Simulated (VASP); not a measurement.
Output of a VASP run:

OSZICAR:
```
       N       E                     dE             d eps       ncg     rms          rms(c)
DAV:   1     0.381066088665E+02    0.38107E+02   -0.58275E+03   400   0.119E+03
DAV:   2    -0.496660559965E+01   -0.43073E+02   -0.40556E+02   480   0.184E+02
DAV:   3    -0.109857197995E+02   -0.60191E+01   -0.60004E+01   712   0.557E+01
DAV:   4    -0.113078066907E+02   -0.32209E+00   -0.32133E+00   562   0.132E+01
DAV:   5    -0.113120746917E+02   -0.42680E-02   -0.42677E-02   620   0.154E+00    0.275E+00
DAV:   6    -0.111367963813E+02    0.17528E+00   -0.31515E-01   420   0.249E+00    0.172E+00
DAV:   7    -0.111233184779E+02    0.13478E-01   -0.15887E-01   544   0.192E+00    0.731E-01
DAV:   8    -0.111308729854E+02   -0.75545E-02   -0.20527E-02   502   0.100E+00    0.198E-01
DAV:   9    -0.111309707388E+02   -0.97753E-04   -0.13242E-03   560   0.210E-01    0.101E-01
DAV:  10    -0.111312952681E+02   -0.32453E-03   -0.60224E-04   434   0.154E-01    0.393E-02
DAV:  11    -0.111312990179E+02   -0.37498E-05   -0.26226E-05   530   0.374E-02    0.825E-03
DAV:  12    -0.111313048141E+02   -0.57962E-05   -0.81402E-06   428   0.201E-02    0.360E-03
DAV:  13    -0.111313043954E+02    0.41877E-06   -0.20605E-07   602   0.461E-03    0.146E-03
DAV:  14    -0.111313041733E+02    0.22203E-06   -0.72762E-08   406   0.194E-03    0.400E-04
DAV:  15    -0.111313041979E+02   -0.24600E-07   -0.12770E-08   222   0.985E-04
   1 F= -.11927723E+02 E0= -.11927723E+02  d E =-.774619E-20
```

File OUTCAR:
```
------------------------ aborting loop because EDIFF is reached ----------------------------------------
 Edisp (eV)   -0.79642
  FORCE on cell =-STRESS in cart. coord.  units (eV):
  Direction    XX          YY          ZZ          XY          YZ          ZX
  --------------------------------------------------------------------------------------
  Total      -0.69727    -0.69727    -0.69727    -0.00000     0.00000     0.00000
  in kB     -20.93943   -20.93943   -20.93943    -0.00000     0.00000     0.00000
  external pressure =      -20.94 kB  Pullay stress =        0.00 kB
  volume of cell :       53.35
      direct lattice vectors                 reciprocal lattice vectors
     0.000000000  2.987939736  2.987939736    -0.167339386  0.167339386  0.167339386
     2.987939736  0.000000000  2.987939736     0.167339386 -0.167339386  0.167339386
     2.987939736  2.987939736  0.000000000     0.167339386  0.167339386 -0.167339386
 POSITION                                       TOTAL-FORCE (eV/Angst)
 -----------------------------------------------------------------------------------
      1.49397      1.49397      1.49397        -0.000000     -0.000000     -0.000000
      4.48191      4.48191      4.48191         0.000000      0.000000      0.000000
      0.00000      0.00000      0.00000         0.000000     -0.000000     -0.000000
 -----------------------------------------------------------------------------------
    total drift:                                0.000000     -0.000000      0.000000
  FREE ENERGIE OF THE ION-ELECTRON SYSTEM (eV)
  ---------------------------------------------------
  free  energy   TOTEN  =       -11.9277225084 eV

  energy  without entropy=      -11.9277225084  energy(sigma->0) =      -11.92772251
```
(Selected blocks of OUTCAR.)

POSCAR:
```
Li2Se
1
    0.0000000000     2.9879397365     2.9879397365
    2.9879397365     0.0000000000     2.9879397365
    2.9879397365     2.9879397365     0.0000000000
Li Se
2 1
Direct
  0.2500000000   0.2500000000   0.2500000000
  0.7500000000   0.7500000000   0.7500000000
  0.0000000000   0.0000000000   0.0000000000
```

Question: Write an INCAR and KPOINTS that could have produced this output.

Answer: This is not unique; one that fits is the input of the run itself, PBE GGA with D3 dispersion (Becke-Johnson damping), plane waves, VASP's PBE PAW potentials (set 64).

### INCAR
```
! general
SYSTEM  = Li2Se
PREC    = Accurate
ENCUT   = 520
LREAL   = F
LASPH   = T

! electronic loop
EDIFF   = 1E-7
NELM    = 100
ALGO    = Normal
LMAXMIX = 4

! smearing
ISMEAR  = 0
SIGMA   = 0.05

! functional
GGA     = PE
IVDW    = 12

! ions
ISIF    = 2

! output
LWAVE   = F
LCHARG  = F
```

KPOINTS:
```
Regular mesh
0
Gamma
7 7 7
0 0 0
```

POTCAR, in this order: Li_sv Se (PBE.64 set). Program: vasp_std.

The compound is Li2Se in the antifluorite structure. This cell is one point of a volume scan, at 1.06 of the reference volume.
